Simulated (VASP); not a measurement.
OSZICAR of a VASP run on CsPbCl3 (cubic perovskite):

**OSZICAR**
```
       N       E                     dE             d eps       ncg     rms          rms(c)
DAV:   1     0.462058866748E+03    0.46206E+03   -0.20876E+04   520   0.167E+03
DAV:   2     0.294824919025E+02   -0.43258E+03   -0.42153E+03   642   0.398E+02
DAV:   3    -0.146131257859E+02   -0.44096E+02   -0.43580E+02   638   0.136E+02
DAV:   4    -0.162369837572E+02   -0.16239E+01   -0.16147E+01   678   0.285E+01
DAV:   5    -0.162943397932E+02   -0.57356E-01   -0.57221E-01   784   0.489E+00    0.170E+01
DAV:   6    -0.158609218503E+02    0.43342E+00   -0.93387E-01   694   0.881E+00    0.102E+01
DAV:   7    -0.158238950572E+02    0.37027E-01   -0.65468E-01   808   0.512E+00    0.153E+00
DAV:   8    -0.158109523941E+02    0.12943E-01   -0.14373E-01   766   0.372E+00    0.436E-01
DAV:   9    -0.158103651429E+02    0.58725E-03   -0.10451E-02   832   0.110E+00    0.412E-02
DAV:  10    -0.158103935872E+02   -0.28444E-04   -0.40128E-04   652   0.135E-01    0.208E-02
DAV:  11    -0.158103986252E+02   -0.50380E-05   -0.32630E-05   800   0.403E-02    0.172E-02
DAV:  12    -0.158103976908E+02    0.93438E-06   -0.91279E-06   614   0.186E-02
   1 F= 0.15688718E+02 E0= 0.15688718E+02  d E =0.156887E+02
       N       E                     dE             d eps       ncg     rms          rms(c)
DAV:   1    -0.394670452161E+02   -0.23657E+02   -0.82870E+02   718   0.368E+02    0.559E+01
DAV:   2    -0.836669939399E+01    0.31100E+02   -0.82952E+01   710   0.245E+02    0.133E+01
DAV:   3    -0.447705718553E+01    0.38896E+01   -0.16007E+01   772   0.442E+01    0.809E+00
DAV:   4    -0.411599162867E+01    0.36107E+00   -0.12164E+00   720   0.109E+01    0.334E+00
DAV:   5    -0.410819962094E+01    0.77920E-02   -0.24206E-01   666   0.485E+00    0.114E+00
DAV:   6    -0.411213261485E+01   -0.39330E-02   -0.16407E-02   652   0.101E+00    0.717E-01
DAV:   7    -0.411326596811E+01   -0.11334E-02   -0.43723E-03   732   0.712E-01    0.327E-01
DAV:   8    -0.411312994662E+01    0.13602E-03   -0.12649E-03   724   0.299E-01    0.103E-01
DAV:   9    -0.411313822726E+01   -0.82806E-05   -0.19225E-04   642   0.870E-02    0.432E-02
DAV:  10    -0.411313587365E+01    0.23536E-05   -0.97474E-06   702   0.371E-02    0.259E-02
DAV:  11    -0.411313594648E+01   -0.72831E-07   -0.20685E-06   446   0.117E-02
   2 F= 0.18708091E+02 E0= 0.18709052E+02  d E =0.301937E+01
       N       E                     dE             d eps       ncg     rms          rms(c)
DAV:   1    -0.289096514538E+02   -0.24797E+02   -0.52222E+02   646   0.426E+02    0.270E+01
DAV:   2    -0.167688430273E+02    0.12141E+02   -0.40931E+01   676   0.782E+01    0.881E+00
DAV:   3    -0.138249673100E+02    0.29439E+01   -0.11301E+01   742   0.451E+01    0.405E+00
DAV:   4    -0.138036225790E+02    0.21345E-01   -0.55823E-01   794   0.607E+00    0.484E+00
DAV:   5    -0.137756819927E+02    0.27941E-01   -0.26304E-02   740   0.315E+00    0.242E+00
DAV:   6    -0.137582654866E+02    0.17417E-01   -0.41767E-02   718   0.181E+00    0.738E-01
DAV:   7    -0.137583794890E+02   -0.11400E-03   -0.33110E-03   758   0.384E-01    0.176E-01
DAV:   8    -0.137583473708E+02    0.32118E-04   -0.17658E-04   756   0.132E-01    0.785E-02
DAV:   9    -0.137583459421E+02    0.14287E-05   -0.23002E-05   750   0.379E-02    0.476E-02
DAV:  10    -0.137583455535E+02    0.38864E-06   -0.25568E-06   508   0.103E-02
   3 F= 0.15198499E+02 E0= 0.15198499E+02  d E =-.490219E+00
       N       E                     dE             d eps       ncg     rms          rms(c)
DAV:   1    -0.135846848642E+02    0.17366E+00   -0.38932E-01   670   0.968E+00    0.827E-01
DAV:   2    -0.135732960532E+02    0.11389E-01   -0.27127E-02   692   0.284E+00    0.243E-01
DAV:   3    -0.135711001262E+02    0.21959E-02   -0.80406E-03   730   0.147E+00    0.125E-01
DAV:   4    -0.135710729784E+02    0.27148E-04   -0.33527E-04   792   0.163E-01    0.100E-01
DAV:   5    -0.135710518724E+02    0.21106E-04   -0.45746E-05   640   0.884E-02    0.172E-02
DAV:   6    -0.135710522301E+02   -0.35766E-06   -0.92648E-06   820   0.218E-02
   4 F= 0.15194884E+02 E0= 0.15194884E+02  d E =-.493834E+00
       N       E                     dE             d eps       ncg     rms          rms(c)
DAV:   1    -0.135191869619E+02    0.51865E-01   -0.30156E-02   664   0.271E+00    0.230E-01
DAV:   2    -0.135183087575E+02    0.87820E-03   -0.21001E-03   696   0.791E-01    0.678E-02
DAV:   3    -0.135181380603E+02    0.17070E-03   -0.62440E-04   738   0.413E-01    0.352E-02
DAV:   4    -0.135181360021E+02    0.20582E-05   -0.25997E-05   790   0.453E-02    0.289E-02
DAV:   5    -0.135181343182E+02    0.16839E-05   -0.34510E-06   570   0.244E-02    0.481E-03
DAV:   6    -0.135181343210E+02   -0.28026E-08   -0.55387E-07   288   0.638E-03
   5 F= 0.15194816E+02 E0= 0.15194816E+02  d E =-.493902E+00
```

Task: Which electronic solver shows in the log?

Result: It is blocked Davidson (ALGO = Normal, or the opening steps of other solvers). The INCAR had ALGO = Normal.

Task: Can the final energy be trusted as converged?

Result: The run converged. It stopped with EDIFF = 1E-6, NELM = 100, NSW = 40 and EDIFFG = -0.02 after 5 ionic steps (LDA (Ceperley-Alder, Perdew-Zunger), plane waves, VASP's LDA PAW potentials (set 64)). Energy and stress use the plane-wave basis of the starting cell.

The compound is CsPbCl3 in the cubic perovskite structure, the ideal cubic form; the compound distorts at low or room temperature. This run relaxes it under an external pressure of 45 GPa. Symmetry was kept, so distortions that lower it aren't found.
